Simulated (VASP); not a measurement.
# Al15ZnN16 (a cell with a defect) in VASP: settings compared, part 2 of 2

VASP 6.6.1. The steps go on from the part before.

## Step 3: Single point, HSE06

POSCAR

```
Al15ZnN16
1.0
   -4.3679871192      4.3679871192     -4.3679871192
    4.3679871192      4.3679871192      4.3679871192
    4.3679871192     -4.3679871192     -4.3679871192
Zn Al N
1 15 16
Direct
    0.0000000000      0.0000000000      0.0000000000
    0.2508012641      0.4999555282      0.2508012641
    0.5000000000      0.0000000000      0.5000000000
    0.7508457359      0.5000444718      0.7508457359
    0.7491987359      0.2491542641      0.0000000000
    0.0000000000      0.7491987359      0.2491542641
    0.2508012641      0.2508012641      0.4999555282
    0.5000444718      0.7508457359      0.7508457359
    0.5000000000      0.5000000000      0.0000000000
    0.7491987359      0.0000000000      0.2491542641
    0.0000000000      0.5000000000      0.5000000000
    0.2491542641      0.0000000000      0.7491987359
    0.2491542641      0.7491987359      0.0000000000
    0.4999555282      0.2508012641      0.2508012641
    0.7508457359      0.7508457359      0.5000444718
    0.0000000000      0.2491542641      0.7491987359
    0.0000000000      0.7339550235      0.0000000000
    0.2660449765      0.2660449765      0.2660449765
    0.5007395916      0.7517476518      0.5007395916
    0.7489919398      0.2482523482      0.7489919398
    0.7339550235      0.0000000000      0.0000000000
    0.0000000000      0.4992604084      0.2510080602
    0.2510080602      0.0000000000      0.4992604084
    0.5007395916      0.5007395916      0.7517476518
    0.4992604084      0.2510080602      0.0000000000
    0.7489919398      0.7489919398      0.2482523482
    0.0000000000      0.2510080602      0.4992604084
    0.2482523482      0.7489919398      0.7489919398
    0.2510080602      0.4992604084      0.0000000000
    0.4992604084      0.0000000000      0.2510080602
    0.7517476518      0.5007395916      0.5007395916
    0.0000000000      0.0000000000      0.7339550235
```

INCAR.step1

```
  PREC = Accurate
  ENCUT = 520
  EDIFF = 1E-5
  ISMEAR = 0
  SIGMA = 0.01
  LREAL = Auto
  LASPH = True
  NELM = 80
  ALGO = Normal
  ISIF = 2
  LWAVE = True
  LCHARG = False
  NBANDS = 90
  GGA = PE
  NELECT = 138.0
  LUSENCCL = False
```

INCAR.step2

```
  PREC = Accurate
  ENCUT = 520
  EDIFF = 1E-6
  ISMEAR = 0
  SIGMA = 0.01
  LREAL = Auto
  LASPH = True
  NELM = 80
  ALGO = Normal
  ISIF = 2
  LWAVE = False
  LCHARG = False
  GGA = PE
  LHFCALC = True
  HFSCREEN = 0.2079
  PRECFOCK = Fast
  NBANDS = 90
  ISTART = 1
  NELECT = 138.0
  LUSENCCL = False
```

KPOINTS

```
Automatic mesh
0
Gamma
  2 2 2
```

Potentials or basis: VASP PAW PBE potentials, release 64 (Zn, Al, N).

The run is started by

```console
$ cat potpaw_PBE.64/Zn/POTCAR potpaw_PBE.64/Al/POTCAR potpaw_PBE.64/N/POTCAR > POTCAR
$ cp INCAR.step1 INCAR
$ mpirun -np 1 vasp_std > vasp.out
$ cp INCAR.step2 INCAR
$ mpirun -np 1 vasp_std > vasp.out
```

OUTCAR:

```text
PREC = Accurate
   ENCUT = 520
   EDIFF = 1E-6
   ISMEAR = 0
   LREAL = Auto
   LASPH = True
   NELM = 80
   ISIF = 2
   GGA = PE
   LHFCALC = True
   HFSCREEN = 0.2079
   PRECFOCK = Fast
   ISTART = 1
   NELECT = 138.0

 ion  position               nearest neighbor table
   1  0.000  0.000  0.000-  17 2.01  18 2.01  21 2.01  32 2.01   7 3.09   8 3.09  10 3.09  12 3.09
                            13 3.09  14 3.09  15 3.09  16 3.09   2 3.09   4 3.09   5 3.09   6 3.09
   2  0.251  0.500  0.251-  18 1.85  19 1.90  22 1.90  29 1.90   7 3.08  14 3.08   1 3.09  11 3.09
                             9 3.09   3 3.09  13 3.09  15 3.09   8 3.09   6 3.09  16 3.10   5 3.10
   3  0.500  0.000  0.500-  19 1.88  20 1.88  23 1.88  30 1.88  15 3.09  16 3.09   5 3.09   7 3.09
                             8 3.09  14 3.09  13 3.09   6 3.09   4 3.09  10 3.09   2 3.09  12 3.09
   4  0.751  0.500  0.751-  17 1.85  20 1.90  24 1.90  31 1.90   6 3.08  13 3.08   1 3.09  11 3.09
                             9 3.09   3 3.09  14 3.09   5 3.09   7 3.09  16 3.09   8 3.10  15 3.10
   5  0.749  0.249  0.000-  21 1.85  25 1.90  22 1.90  20 1.90   8 3.08  10 3.08   1 3.09  11 3.09
                             3 3.09   9 3.09  14 3.09   6 3.09   4 3.09  12 3.09   2 3.10  16 3.10
   6  0.000  0.749  0.249-  17 1.85  22 1.90  26 1.90  23 1.90   4 3.08  13 3.08   1 3.09   3 3.09
                             9 3.09  11 3.09  15 3.09   5 3.09  12 3.09   2 3.09  10 3.10   7 3.10
   7  0.251  0.251  0.500-  18 1.85  24 1.90  23 1.90  27 1.90   2 3.08  14 3.08   1 3.09  11 3.09
                             3 3.09   9 3.09   4 3.09  12 3.09   8 3.09  16 3.09   6 3.10  10 3.10
   8  0.500  0.751  0.751-  21 1.85  28 1.90  24 1.90  19 1.90   5 3.08  10 3.08   1 3.09   9 3.09
                             3 3.09  11 3.09   2 3.09   7 3.09  13 3.09  12 3.09  15 3.10   4 3.10
   9  0.500  0.500  0.000-  24 1.88  26 1.88  25 1.88  29 1.88  10 3.09  12 3.09   4 3.09   6 3.09
[... 17 lines left out ...]
  19  0.501  0.752  0.501-   3 1.88   2 1.90   8 1.90  15 1.90
  20  0.749  0.248  0.749-   3 1.88   4 1.90   5 1.90  16 1.90
  21  0.734  0.000  0.000-   8 1.85   5 1.85  10 1.85   1 2.01
  22  0.000  0.499  0.251-  11 1.88   6 1.90   5 1.90   2 1.90
[... 8 lines left out ...]
  31  0.752  0.501  0.501-  11 1.88  14 1.90   4 1.90  15 1.90
  32  0.000  0.000  0.734-  15 1.85  12 1.85  16 1.85   1 2.01

  LATTYP: Found a body centered cubic cell.
 ALAT       =     8.7359742384

  Lattice vectors:

 A1 = (  -4.3679871192,   4.3679871192,  -4.3679871192)
 A2 = (   4.3679871192,   4.3679871192,   4.3679871192)
 A3 = (   4.3679871192,  -4.3679871192,  -4.3679871192)

[... 206 lines left out ...]
  volume of cell :      333.35
 maximum number of plane-waves:      8992
  NGX = 30; NGY = 30; NGZ = 30

 number of electron     137.9999999 magnetization

 Free energy of the ion-electron system (eV)
  ---------------------------------------------------
  ext. energy  EPLUGINS =         0.00000000
  ---------------------------------------------------
  free energy    TOTEN  =      -264.85446138 eV

  energy without entropy =     -264.85446138  energy(sigma->0) =     -264.85446138

 E-fermi :   5.3276     XC(G=0):  -9.0850

 val. band max:        5.2365033899   @ k =   0.0000   0.0000   0.0000
 cond. band min:       9.4904416939   @ k =   0.0000   0.0000   0.0000
 fundamental gap:      4.2539383040
 Fermi energy:         5.3276238694

 k-point     1 :       0.0000    0.0000    0.0000
  band No.  band energies     occupation
      1     -11.7144      2.00000
      2      -9.7738      2.00000
      3      -9.7738      2.00000
      4      -9.7428      2.00000
      5      -9.7428      2.00000
      6      -9.7428      2.00000
[... 241 lines left out ...]
     80      12.4445      0.00000
     81      12.4445      0.00000
 [bands above 81 left out]

------------------------ aborting loop because EDIFF is reached ----------------------------------------

  FORCE on cell =-STRESS in cart. coord.  units (eV):
  Direction    XX          YY          ZZ          XY          YZ          ZX
  --------------------------------------------------------------------------------------
  -------------------------------------------------------------------------------------
  Total       13.4238714     13.4238714     13.4238714      0.0000000     -0.0000000      0.0000000
  in kB       64.5185096     64.5185096     64.5185096      0.0000000     -0.0000000      0.0000000
  external PRESSURE =      64.5185096 kB  Pullay stress =       0.0000000 kB

 VOLUME and BASIS-vectors are now :
 -----------------------------------------------------------------------------
  energy-cutoff  :      520.00
  volume of cell :      333.35
      direct lattice vectors                 reciprocal lattice vectors
    -4.367987119  4.367987119 -4.367987119     0.000000000  0.114469202 -0.114469202
     4.367987119  4.367987119  4.367987119     0.114469202  0.114469202  0.000000000
     4.367987119 -4.367987119 -4.367987119     0.114469202  0.000000000 -0.114469202

 POSITION                                       TOTAL-FORCE (eV/Angst)
 -----------------------------------------------------------------------------------
      0.00000      0.00000      0.00000         0.000000     -0.000000      0.000000
      2.18380      2.18380     -0.00719        -0.019101     -0.019101     -0.044301
      0.00000      0.00000     -4.36799         0.000000     -0.000000      0.000000
      2.18419      2.18419     -4.37518         0.019101      0.019101     -0.044301
     -2.18419      4.36079     -2.18419        -0.019101     -0.044301     -0.019101
      4.36079      2.18419      2.18419        -0.044301      0.019101      0.019101
[... 24 lines left out ...]
      1.09082      3.28362     -3.28362        -0.016925      0.004935     -0.004935
      3.20591     -3.20591     -3.20591        -0.056173      0.056173      0.056173
 -----------------------------------------------------------------------------------
    total drift:                               -0.000312     -0.000186      0.000102

  FREE ENERGIE OF THE ION-ELECTRON SYSTEM (eV)
  ---------------------------------------------------
  free  energy   TOTEN  =      -264.8544613842 eV

  energy  without entropy=     -264.8544613842  energy(sigma->0) =     -264.85446138
```

Run time: 11 min. Hardware: 1 × NVIDIA H100 80GB with 1 thread of AMD EPYC 7R13 (Zen 3), shared host; peak memory 1.4 GiB.

What came out:

```yaml
Free_energy: -264.8545 eV
Largest_force: 0.097 eV/Å
```

Forces in eV/Å, atoms in the order of the input:
```
Zn   0.000  0.000  0.000
Al  -0.019 -0.019 -0.044
Al   0.000  0.000  0.000
Al   0.019  0.019 -0.044
Al  -0.019 -0.044 -0.019
Al  -0.044  0.019  0.019
Al  -0.019  0.044  0.019
Al   0.044  0.019 -0.019
Al   0.000  0.000  0.000
Al  -0.019  0.019  0.044
Al   0.000  0.000  0.000
Al   0.019 -0.019  0.044
Al   0.019 -0.044  0.019
Al   0.044 -0.019  0.019
Al   0.019  0.044 -0.019
Al  -0.044 -0.019 -0.019
N   -0.056 -0.056 -0.056
N    0.056  0.056 -0.056
N    0.005  0.005  0.017
N   -0.005 -0.005  0.017
N    0.056 -0.056  0.056
N    0.017 -0.005 -0.005
N   -0.005  0.005 -0.017
N    0.005 -0.017 -0.005
N    0.005  0.017  0.005
N   -0.005 -0.017  0.005
N    0.017  0.005  0.005
N   -0.017 -0.005  0.005
N   -0.005  0.017 -0.005
N    0.005 -0.005 -0.017
N   -0.017  0.005 -0.005
N   -0.056  0.056  0.056
```

Caveat: the k points lie up to 0.51 Å⁻¹ apart; the cell carries a net charge on a neutralising background, which shifts energy and pressure; the cell is charged against a uniform background, so pressure and absolute levels hang on convention; the PAW data sets were made with another functional, which shifts forces and pressure a little.
